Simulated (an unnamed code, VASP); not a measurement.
# Ni (Ni(100)-(2x1) missing row) in two plane-wave programs

Wanted: the spread between two codes on one cell, functional and k mesh. The cell is taken from a series of runs on this material, whose earlier steps may have relaxed, scaled, displaced or heated it; both programs get it as it stands.

Main program and level: unnamed code; plane waves, with VASP 6.6.1 beside it; PBE.

### Step 1. The structure

The cell holds 7 atoms: 7 Ni. Its edges and angles: a = 4.978 Å, b = 2.489 Å, c = 22.280 Å, α = 90.0°, β = 90.0°, γ = 90.0°. Vacuum lies along c.

### Step 2. The unnamed code: single point, PBE

The unnamed code runs on its default PAW (the set named soft_2) files.

A single point takes one fixed geometry, so differences don't come from the geometry; what else differs is listed under the comparison.

The input, input.yaml:

```yaml
crystal:
  lattice:
    - [4.9780317396, 0.0, 0.0]
    - [0.0, 2.4890158698, 0.0]
    - [0.0, 0.0, 22.28]
  atoms:
    - { symbol: Ni, position: [0.25, 0.5, 0.381508079], spin: 0.7 }
    - { symbol: Ni, position: [0.75, 0.5, 0.381508079], spin: 0.7 }
    - { symbol: Ni, position: [0.0, 0.0, 0.460502693], spin: 0.7 }
    - { symbol: Ni, position: [0.5, 0.0, 0.460502693], spin: 0.7 }
    - { symbol: Ni, position: [0.2578713025, 0.5, 0.5394536629], spin: 0.7 }
    - { symbol: Ni, position: [0.7421286975, 0.5, 0.5394536629], spin: 0.7 }
    - { symbol: Ni, position: [0.0, 0.0, 0.6095770691], spin: 0.7 }
magnetization:
  spin_polarized: true
kpoints:
  mp_grid: { grid: [12, 24, 1] }
hamiltonian:
  xc: pbe
scf:
  occupations: { method: fermi_dirac, width: 0.05 }
  convergence: { dr2_threshold: 1.0e-09 }
  n_extra_bands: 17
efield:
  axis: 3
  dipole_correction: true
  ramp_position: 0.97
  ramp_width: 0.06
output:
  band_densities:
    - { e_range: [-0.05, 0] }
    - { e_range: [-0.4, 0] }
    - { e_range: [-1.2, 0] }
    - { e_range: [0, 0.05] }
    - { e_range: [0, 0.4] }
    - { e_range: [0, 1.2] }
    - { e_range: [-2.0, -1.8] }
    - { e_range: [-1.8, -1.6] }
    - { e_range: [-1.6, -1.4] }
    - { e_range: [-1.4, -1.2] }
    - { e_range: [-1.2, -1.0] }
    - { e_range: [-1.0, -0.8] }
    - { e_range: [-0.8, -0.6] }
    - { e_range: [-0.6, -0.4] }
    - { e_range: [-0.4, -0.2] }
    - { e_range: [-0.2, 0.0] }
    - { e_range: [0.0, 0.2] }
    - { e_range: [0.2, 0.4] }
    - { e_range: [0.4, 0.6] }
    - { e_range: [0.6, 0.8] }
    - { e_range: [0.8, 1.0] }
    - { e_range: [1.0, 1.2] }
    - { e_range: [1.2, 1.4] }
    - { e_range: [1.4, 1.6] }
    - { e_range: [1.6, 1.8] }
    - { e_range: [1.8, 2.0] }
  band_residual_tolerance: 0.0001
  dos: { projected: true, e_range: [-5, 4] }
  write_potential: true
  write_density: true
  volumetric_format: npy
```

Command:

```bash
dft run input.yaml --threads 4 --pin off --max-ram 6144MiB --backend cpu --events-out ev --progress --plain --runs-dir out
```

Numbers of over 12 decimals in the logs are rounded to 6 here.

The program printed:

```text
scf.n_extra_bands = 17 over 63 filled bands (N_el = 126.0): the run solves 80 bands
Engine: dft, aarch64-unknown-linux-gnu
Pseudopotentials: kind: paw
Pseudopotential: Ni, paw, valence charge 18, recommended cutoff 420 eV (normal), Ni.paw
Functional definition: PBE
  parameter kappa = 0.804
  parameter beta = 0.066725
  exchange = pbe_x(kappa = kappa, mu = beta*pi^2/3)
  correlation = pbe_c(beta = beta)
Crystal: 7 atoms, lattice volume = 276.058 Å³
Basis set: ecut = 420 eV, 5415 PW (Γ)
Bands: 80, of which v1, the nominal top of the filled ones, is band 63 counted from 1 (62 counted from 0)
Symmetry: 4 space group operations
k-points: 91 of 288
Non-local potential: Ni, projectors of the file, l = 0: 3, l = 1: 2, l = 2: 3, l = 3: 1
PAW form: soft (Blöchl's): semilocal exchange-correlation on the pseudo side does not see the compensation charge
PAW one-centre angular grid: Ni, 590 points (default); XC on 64 Gauss nodes
Initial density: superposition of atomic densities (neutral atoms: chi_scale 0, normalization atom)
Starting moments: Σ|m| = 4.9 μB on 7 of 7 sites
Initial wavefunctions: pseudopotential atomic-orbital guess
Functional: x = pbe(κ = 0.804, μ = 0.219515), c = pbe(β = 0.066725)
SCF iter   1: F=—  HF=-40867.594536 eV  |F-HF|=—  |Δ(HF+E_count)|=         —  Δρ=3.23e-2 (↑2.57e-2 ↓3.23e-2)  dr2=7.33e0  dr2_m=1.71e0  M=6.164 μB ∫|m|=6.457 μB  β_m=1.00  ethr=3.10e-3  p=0.000 e·Å  D=1.28e-7 V/Å  ΔV_dip=-0.00 eV  dr2_dipole=3.94e-2  V_vac-E_F(+/−)=7.00/7.00 eV  ⟨swp⟩=11.3  Hψ=76436  notcnv=0  defer=413
Mixer restart at iter 1: flushing history
efield: sawtooth ramp at fractional position 0.9700 (set: `efield.ramp_position`, or a place that a band, a saddle search or an elastic batch's reference lends), width 0.0600; the density the first Hamiltonian is built on has a dipole p = 0.000 e·Å; the dipole correction subtracts the counter field D = 1.28e-7 V/Å, which shifts the + side's vacuum level by -0.00 eV against the − side's; the planar-averaged density in the ramp window peaks in size at 2.4e-5 e/Å³
preconditioner: auto → LDOS  [metal: Δε(μ)=0.001 eV  Ē_g=7.194 eV  σ=0.050 eV  W_gap=0.00  n_scr=46 (ndim 8)  ℏωp=18.7 eV  f_vac=0.641  D(μ)=15.43/eV (n_scr^D=160)]
spin=Collinear: LDOS preconditioning applied to the charge; magnetization (m = ρ↑ − ρ↓) channel mixes plain (no charge-response kernel on spin).
SCF iter   2: F=—  HF=-40868.482323 eV  |F-HF|=—  |Δ(HF+E_count)|=   8.88e-1  Δρ=1.23e-2 (↑1.05e-2 ↓1.23e-2)  dr2=1.91e0  dr2_m=1.55e-2  M=5.829 μB ∫|m|=6.375 μB  β_m=0.32  ethr=3.10e-3  p=0.006 e·Å  D=3.86e-3 V/Å  ΔV_dip=-0.09 eV  dr2_dipole=3.37e-2  V_vac-E_F(+/−)=6.12/6.21 eV  ⟨swp⟩=2.5  Hψ=24894  notcnv=0  defer=1223
density mixer auto → msr1: a metal under ldos (density of states about μ 3.53 of a free-electron gas's, 46 screened modes)
SCF iter   3: F=—  HF=-40871.123845 eV  |F-HF|=—  |Δ(HF+E_count)|=    2.64e0  Δρ=9.67e-3 (↑5.60e-3 ↓9.67e-3)  dr2=4.09e-1  dr2_m=8.68e-2  M=5.657 μB ∫|m|=6.265 μB  β_m=0.48  ethr=1.52e-3  p=0.012 e·Å  D=7.72e-3 V/Å  ΔV_dip=-0.17 eV  dr2_dipole=1.68e-2  V_vac-E_F(+/−)=5.56/5.73 eV  ⟨swp⟩=2.8  Hψ=22671  notcnv=0  defer=1217
SCF iter   4: F=—  HF=-40873.466568 eV  |F-HF|=—  |Δ(HF+E_count)|=    2.34e0  Δρ=1.21e-2 (↑4.63e-3 ↓1.21e-2)  dr2=3.86e-1  dr2_m=7.23e-2  M=5.277 μB ∫|m|=5.932 μB  β_m=0.59  ethr=3.25e-4  p=0.021 e·Å  D=1.35e-2 V/Å  ΔV_dip=-0.30 eV  dr2_dipole=2.10e-3  V_vac-E_F(+/−)=5.02/5.32 eV  ⟨swp⟩=3.2  Hψ=23989  notcnv=0  defer=1296
SCF iter   5: F=—  HF=-40874.217970 eV  |F-HF|=—  |Δ(HF+E_count)|=   7.51e-1  Δρ=3.36e-3 (↑1.06e-3 ↓3.36e-3)  dr2=4.35e-2  dr2_m=6.34e-3  M=5.076 μB ∫|m|=5.731 μB  β_m=0.74  ethr=3.06e-4  p=0.023 e·Å  D=1.54e-2 V/Å  ΔV_dip=-0.34 eV  dr2_dipole=1.29e-3  V_vac-E_F(+/−)=4.73/5.07 eV  ⟨swp⟩=3.3  Hψ=27254  notcnv=0  defer=1284
SCF iter   6: F=—  HF=-40874.281548 eV  |F-HF|=—  |Δ(HF+E_count)|=   6.36e-2  Δρ=4.12e-3 (↑1.89e-3 ↓4.12e-3)  dr2=5.99e-2  dr2_m=4.23e-3  M=4.968 μB ∫|m|=5.636 μB  β_m=0.79  ethr=3.46e-5  p=0.029 e·Å  D=1.91e-2 V/Å  ΔV_dip=-0.43 eV  dr2_dipole=2.57e-5  V_vac-E_F(+/−)=4.60/5.02 eV  ⟨swp⟩=2.5  Hψ=26617  notcnv=0  defer=1287
SCF iter   7: F=—  HF=-40874.280185 eV  |F-HF|=—  |Δ(HF+E_count)|=   1.36e-3  Δρ=9.38e-4 (↑9.38e-4 ↓8.49e-4)  dr2=5.51e-3  dr2_m=4.39e-4  M=4.947 μB ∫|m|=5.623 μB  β_m=0.68  ethr=3.46e-5  p=0.030 e·Å  D=2.00e-2 V/Å  ΔV_dip=-0.44 eV  dr2_dipole=8.45e-6  V_vac-E_F(+/−)=4.44/4.88 eV  ⟨swp⟩=2.0  Hψ=23585  notcnv=0  defer=1287
SCF iter   8: F=—  HF=-40874.280481 eV  |F-HF|=—  |Δ(HF+E_count)|=   2.96e-4  Δρ=3.67e-4 (↑1.83e-4 ↓3.67e-4)  dr2=2.69e-4  dr2_m=1.11e-4  M=4.960 μB ∫|m|=5.634 μB  β_m=0.78  ethr=4.37e-6  p=0.031 e·Å  D=2.00e-2 V/Å  ΔV_dip=-0.45 eV  dr2_dipole=1.19e-6  V_vac-E_F(+/−)=4.47/4.91 eV  ⟨swp⟩=2.6  Hψ=26289  notcnv=0  defer=1287
[...]
SCF converged after 19 iterations
Magnetization: 4.9614 μB (65.4807 up, 60.5193 down)
Absolute magnetization: 5.6434 μB (∫|ρ↑−ρ↓|, with the PAW one-centre terms)
Spin contamination: 0.0742 ħ² per cell (⟨S²⟩ above its minimum at these occupations)
Per-site moments (μB) at R_I (Å): [(0.763179, 1.026719), (0.763179, 1.026719), (0.740207, 1.026719), (0.654449, 1.018448), (0.748127, 0.979425), (0.748127, 0.979425), (0.809713, 0.979425)]
Free energy (F): -40874.280530 eV
Harris-Foulkes:  -40874.280530 eV  (|F-HF|=2.91e-10)
Internal energy: -40874.180929 eV  (E = F + TS)
E sigma→0 (E₀):  -40874.230730 eV
Entropy (-TS):   -0.099601 eV (-14.229 meV/atom)
Fermi energy:    1.680034 eV
Dipole field:    D = 0.020450 V/Å  (p = 0.031198 e·Å, saw-weighted, corrected)
Work function:   Φ+ = 4.4516 eV   Φ− = 4.9073 eV
Levels:          The Fermi level and band energies are counted from a zero that moves with the ramp; work functions are not
--- Per-component energies (eV) ---
  E_band       = -4038.669199
  E_kinetic    = 1969.857754
  E_local      = -250478.132329  (includes V_loc(G=0)·N_el)
  E_nonlocal   = 4465.311647
  E_hartree    = 122229.168174
  E_xc         = -585.787618
  E_vxc        = -754.634758  (∫ρ·V_xc dr)
  E_paw        = -11421.164938  (= ΣΔE_a)
  E_vpaw       = -3700.456129  (= ΣTr[D̂ρ^β])
  E_aug_tail   = 0.003638  (compensation charges beyond the density's cutoff)
  E_efield     = 0.000319  (sawtooth field / dipole correction)
  E_vefield    = 1.046244  (∫n·V_field dr)
  E_ewald      = 92946.562423
  E_smearing   = -0.099601  (= −TS)
  E_closure    = 0.000000  (closes the sum)
  Σ components = -40874.280530   (vs F -40874.280530, Δ=0.00e0)
--- Band table (eV; the first three rows and the last of 182) ---
  k-point 0 ↑: bands = [... 59 lower, 0.8093, 0.9229, 0.9576, 1.0723, 1.0755, 1.1259, 1.1338, 2.1835, ... 13 higher]
  k-point 1 ↑: bands = [... 59 lower, 0.8585, 0.8651, 0.9362, 1.0455, 1.0643, 1.0966, 1.1075, 2.3220, ... 13 higher]
  k-point 2 ↑: bands = [... 59 lower, 0.8323, 0.8377, 0.9112, 0.9788, 1.0208, 1.0663, 1.1316, 2.5962, ... 13 higher]
  k-point 90 ↓: bands = [... 59 lower, 1.9157, 1.9557, 1.9773, 2.0158, 3.8760, 4.0499, 4.1038, 4.1867, ... 13 higher]
--- Band densities, each state counted as filled ---
  window                                       electrons  max residual (eV)  cut levels
  e_range: [-0.05, 0]                0.076389 + 0.593750             3.4e-6           0
  e_range: [-0.4, 0]                 0.600694 + 4.743056             3.9e-6           0
  e_range: [-1.2, 0]               10.631944 + 13.041667             3.9e-6           0
  e_range: [0, 0.05]                 0.079861 + 0.534722             3.6e-6           0
  e_range: [0, 0.4]                  0.454861 + 4.305556             1.1e-5           0
  e_range: [0, 1.2]                  1.378472 + 5.760417             4.9e-5           0
  e_range: [-2, -1.8]                2.090278 + 1.284722             3.3e-6           0
  e_range: [-1.8, -1.6]              1.767361 + 1.736111             2.7e-6           0
  e_range: [-1.6, -1.4]              2.017361 + 2.083333             2.8e-6           0
  e_range: [-1.4, -1.2]              2.222222 + 1.743056             3.2e-6           0
  e_range: [-1.2, -1]                2.378472 + 2.048611             3.2e-6           0
  e_range: [-1, -0.8]                3.142361 + 2.010417             3.2e-6           0
  e_range: [-0.8, -0.6]              3.284722 + 2.055556             3.0e-6           0
  e_range: [-0.6, -0.4]              1.225694 + 2.184028             3.2e-6           0
  e_range: [-0.4, -0.2]              0.333333 + 2.194444             3.1e-6           0
  e_range: [-0.2, 0]                 0.267361 + 2.548611             3.9e-6           0
  e_range: [0, 0.2]                  0.218750 + 1.666667             6.5e-6           0
  e_range: [0.2, 0.4]                0.236111 + 2.638889             1.1e-5           0
  e_range: [0.4, 0.6]                0.197917 + 0.545139             4.9e-5           0
  e_range: [0.6, 0.8]                0.267361 + 0.333333             4.8e-5           0
  e_range: [0.8, 1]                  0.215278 + 0.284722             4.4e-5           0
  e_range: [1, 1.2]                  0.243056 + 0.291667             3.8e-5           0
  e_range: [1.2, 1.4]                0.222222 + 0.215278             2.4e-5           0
  e_range: [1.4, 1.6]                0.208333 + 0.319444             4.6e-5           0
  e_range: [1.6, 1.8]                0.208333 + 0.277778             2.8e-5           0
  e_range: [1.8, 2]                  0.222222 + 0.243056             3.6e-5           0
```

It took 3.6 min on 4 threads of Arm Neoverse V2, shared host; peak memory 3.7 GiB.

[end of part 1 of 2]

[Lines on the potential files, build, host, timing and source positions are cut from VASP's logs without a mark.]

[Logs are printed without paths, hosts, clocks, repeated set-up lines and the standing remarks that a program may print on its own settings, such as how far it seeks lower states.]

[Hosts, paths, dates, database ids (printed as entryN), source tags and the programs' standing remarks are cut or masked in the printed files.]

[VASP runs that did not converge can be left out without a line of their own.]
